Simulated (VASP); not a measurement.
All values below come from PBEsol GGA, VASP's PBE PAW potentials (set 64) (plane waves; VASP).

VASP ran on this input.

INCAR:
```
! general
SYSTEM  = RhB
PREC    = Accurate
ENCUT   = 520
LREAL   = F
LASPH   = T
ICHARG  = 11

! electronic loop
EDIFF   = 1E-7
NELM    = 100
ALGO    = Normal
LMAXMIX = 4

! smearing
ISMEAR  = 0
SIGMA   = 0.05

! functional
GGA     = PS

! output
LWAVE   = F
LCHARG  = F
LORBIT  = 11
```

KPOINTS:
```
k-points along high-symmetry lines
15
Line-mode
Reciprocal
  0.000000   0.000000   0.000000 ! GAMMA
  0.500000   0.000000   0.500000 ! X

  0.500000   0.000000   0.500000 ! X
  0.625000   0.250000   0.625000 ! U

  0.375000   0.375000   0.750000 ! K
  0.000000   0.000000   0.000000 ! GAMMA

  0.000000   0.000000   0.000000 ! GAMMA
  0.500000   0.500000   0.500000 ! L

  0.500000   0.500000   0.500000 ! L
  0.500000   0.250000   0.750000 ! W

  0.500000   0.250000   0.750000 ! W
  0.500000   0.000000   0.500000 ! X
```

POSCAR:
```
RhB
1
   -0.0000000000     2.1747631052     2.1747631052
    2.1747631052    -0.0000000000     2.1747631052
    2.1747631052     2.1747631052     0.0000000000
Rh B
1 1
Direct
  0.0000000000   0.0000000000   0.0000000000
  0.5000000000   0.5000000000   0.5000000000
```

POTCAR, in this order: Rh_pv B (PBE.64 set). Program: vasp_std. Read from the step before: CHGCAR.

Output

OSZICAR:
```
       N       E                     dE             d eps       ncg     rms          rms(c)
DAV:   1     0.138909988568E+03    0.13891E+03   -0.11114E+04  2348   0.146E+03
DAV:   2    -0.110593731496E+02   -0.14997E+03   -0.14490E+03  2670   0.390E+02
DAV:   3    -0.134235919926E+02   -0.23642E+01   -0.23500E+01  2650   0.536E+01
DAV:   4    -0.134387218759E+02   -0.15130E-01   -0.15129E-01  2683   0.445E+00
DAV:   5    -0.134389644332E+02   -0.24256E-03   -0.24256E-03  2713   0.526E-01
DAV:   6    -0.134389708008E+02   -0.63677E-05   -0.63676E-05  2900   0.778E-02
DAV:   7    -0.134389709594E+02   -0.15859E-06   -0.15956E-06  2576   0.107E-02
DAV:   8    -0.134389709648E+02   -0.53606E-08   -0.50515E-08  1912   0.182E-03
   1 F= -.13438971E+02 E0= -.13438397E+02  d E =-.114791E-02
```

OUTCAR:
```
 val. band max:       10.8016580495   @ k =   0.5000   0.1786   0.6786

 cond. band min:      10.8446747884   @ k =   0.5268   0.0536   0.5268



 k-point     1 :       0.0000    0.0000    0.0000
  band No.  band energies     occupation
      1     -36.0967      2.00000
      2     -36.0967      2.00000
      3     -36.0967      2.00000
      4      -1.2760      2.00000
      5       7.1937      2.00000
      6       7.1937      2.00000
      7       7.1937      2.00000
      8       7.9139      2.00000
      9       7.9139      2.00000
     10      13.5012      0.00000
     11      13.5012      0.00000
     12      13.5012      0.00000
     13      23.2350      0.00000

 k-point     2 :       0.0357    0.0000    0.0357
  band No.  band energies     occupation
      1     -36.0991      2.00000
      2     -36.0976      2.00000
      3     -36.0976      2.00000
      4      -1.2334      2.00000
      5       7.1656      2.00000
      6       7.2001      2.00000
      7       7.2001      2.00000
      8       7.7851      2.00000
      9       7.9249      2.00000
     10      13.5220      0.00000
     11      13.5220      0.00000
     12      13.6476      0.00000
     13      23.2717      0.00000

 k-point     3 :       0.0714    0.0000    0.0714
  band No.  band energies     occupation
      1     -36.1062      2.00000
      2     -36.1005      2.00000
      3     -36.1005      2.00000
      4      -1.1065      2.00000
      5       7.0838      2.00000
      6       7.2209      2.00000
      7       7.2209      2.00000
      8       7.4421      2.00000
      9       7.9576      2.00000
     10      13.5785      0.00000
     11      13.5785      0.00000
     12      14.0414      0.00000
     13      23.3771      0.00000

 k-point     4 :       0.1071    0.0000    0.1071
  band No.  band energies     occupation
      1     -36.1176      2.00000
      2     -36.1051      2.00000
      3     -36.1051      2.00000
      4      -0.8994      2.00000
...
```

RhB is a metal in this structure: the "val. band max" and "cond. band min" lines give only the nearest sampled levels on either side of the Fermi level, not the edges of a gap.

The density is held fixed in this step, so its total energy and stress have no physical meaning.

The structure was generated: RhB was put into the rock salt type (Fm-3m), which need not be its known phase. It was relaxed first, which changed the volume by -29 %.
